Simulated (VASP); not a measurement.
VASP runs on SrO share one base input (PBE GGA, plane waves, VASP's PBE PAW potentials (set 64)) and change the settings named in each case.

### POSCAR
```
SrO
3.79420
  1.0000000000   0.0000000000   0.0000000000
 -0.5000000000   0.8660252491   0.0000000000
  0.0000000000   0.0000000000   3.6898423910
Sr O
1 1
Cart
  0.5000005000   0.2886747943   1.8449211955
 -0.0000005000   0.5773504547   1.8449211955
```

INCAR:
```
! general
SYSTEM   =  SrO
PREC     =  Accurate
ENCUT    =  400   ! plane-wave cut-off (eV)
LREAL    =  .False.   ! projection in real space or not
LASPH    =  .True.   ! aspherical one-centre terms

! electronic loop
EDIFF    =  1E-6
NELM     =  100   ! most electronic steps
ALGO     =  Normal   ! blocked Davidson
LMAXMIX  =  4   ! l cut-off of mixed one-centre charges

! smearing
ISMEAR   =  0   ! Gaussian
SIGMA    =  0.05

! functional
GGA      =  PE

! ions
ISIF     =  2   ! forces and stress, cell fixed

! output
LWAVE    =  .False.
LCHARG   =  .False.
```

File KPOINTS:
```
K-points
0
gamma
 7 7 1
0 0 0
```

POTCAR, in this order: Sr_sv O (PBE.64 set). Program: vasp_std.

```tsv
change	E(σ→0) (eV/atom)
base run	-5.3290
GGA = PS	-5.5925
GGA_COMPAT = .FALSE., LNONCOLLINEAR = .TRUE., LSORBIT = .TRUE., MAGMOM = 0.0 0.0 0.0 0.0 0.0 0.0, program vasp_ncl	-5.3728
KPOINTS 1×1×1 Γ-centred mesh	-6.3250
```
 Energies of different potentials or functionals have different zeros. At this cut-off the stress carries a Pulay error, which pulls relaxed volumes low. The cell holds a wide vacuum, so values per volume refer to the whole cell.

The cell is a sheet with vacuum, built from a generated structure.
